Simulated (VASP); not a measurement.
Level of theory: PBE GGA, VASP's PBE PAW potentials (set 64) (plane waves; VASP 6.6.1).

A VASP calculation is set up with these files.

### POSCAR
```
Ge(111) with 1 F and Cl
1
    8.1458700000     0.0000000000     0.0000000000
   -4.0729350000     7.0545300000     0.0000000000
    0.0000000000     0.0000000000    29.5479970000
Ge H F Cl
32 4 1 3
Direct
  0.0000000000   0.0000000000   0.3072970000
  0.1666670000   0.3333330000   0.3354330000
  0.1666670000   0.3333330000   0.4198440000
  0.3333330000   0.1666670000   0.4479800000
  0.3333330000   0.1666670000   0.5323910000
  0.0000000000   0.0000000000   0.5605270000
  0.0000000000   0.0000000000   0.6449380000
  0.1666670000   0.3333330000   0.6730740000
  0.0000000000   0.5000000000   0.3072970000
  0.1666670000   0.8333330000   0.3354330000
  0.1666670000   0.8333330000   0.4198440000
  0.3333330000   0.6666670000   0.4479800000
  0.3333330000   0.6666670000   0.5323910000
  0.0000000000   0.5000000000   0.5605270000
  0.0000000000   0.5000000000   0.6449380000
  0.1666670000   0.8333330000   0.6730740000
  0.5000000000   0.0000000000   0.3072970000
  0.6666670000   0.3333330000   0.3354330000
  0.6666670000   0.3333330000   0.4198440000
  0.8333330000   0.1666670000   0.4479800000
  0.8333330000   0.1666670000   0.5323910000
  0.5000000000   0.0000000000   0.5605270000
  0.5000000000   0.0000000000   0.6449380000
  0.6666670000   0.3333330000   0.6730740000
  0.5000000000   0.5000000000   0.3072970000
  0.6666670000   0.8333330000   0.3354330000
  0.6666670000   0.8333330000   0.4198440000
  0.8333330000   0.6666670000   0.4479800000
  0.8333330000   0.6666670000   0.5323910000
  0.5000000000   0.5000000000   0.5605270000
  0.5000000000   0.5000000000   0.6449380000
  0.6666670000   0.8333330000   0.6730740000
  0.0000000000   0.0000000000   0.2538240000
  0.0000000000   0.5000000000   0.2538240000
  0.5000000000   0.0000000000   0.2538240000
  0.5000000000   0.5000000000   0.2538240000
  0.1666670000   0.8333330000   0.7309460000
  0.1666670000   0.3333330000   0.7461760000
  0.6666670000   0.8333330000   0.7461760000
  0.6666670000   0.3333330000   0.7461760000
```

**INCAR**
```
IDIPOL = 3
SYSTEM = Ge(111) with 1 F and Cl
ISMEAR = 0
NELMIN = 4
PREC = Normal
LWAVE = .TRUE.
LASPH = .TRUE.   # aspherical one-centre terms
EDIFF = 1E-5   # SCF stop (eV)
LCHARG = .FALSE.
NELM = 100   # most electronic steps
EDIFFG = -0.03   # ionic stop
LREAL = Auto
SYMPREC = 1E-4
LDIPOL = .TRUE.
IBRION = 2   # conjugate gradients
DIPOL = 0.5 0.5 0.5
NSW = 70   # most ionic steps
LMAXMIX = 4
ISIF = 2
GGA = PE   # PBE
ENCUT = 450
SIGMA = 0.05
ALGO = Normal
```

### KPOINTS
```
Automatic mesh
0
Gamma
4 4 1
0 0 0
```

POTCAR, in this order: Ge H F Cl (PBE.64 set). Program: vasp_std.

### Question
What will the output report for the number of irreducible k-points (NKPTS), largest plane-wave count, number of space-group operations, FFT grid (NGX, NGY, NGZ)?

### Answer

| Item | Value |
|---|---|
| number of irreducible k-points (NKPTS) | 4 |
| largest plane-wave count | 36858 |
| number of space-group operations | 6 |
| FFT grid (NGX, NGY, NGZ) | 42 × 42 × 160 |

The cell is a thin slab with vacuum, built from Ge (diamond).
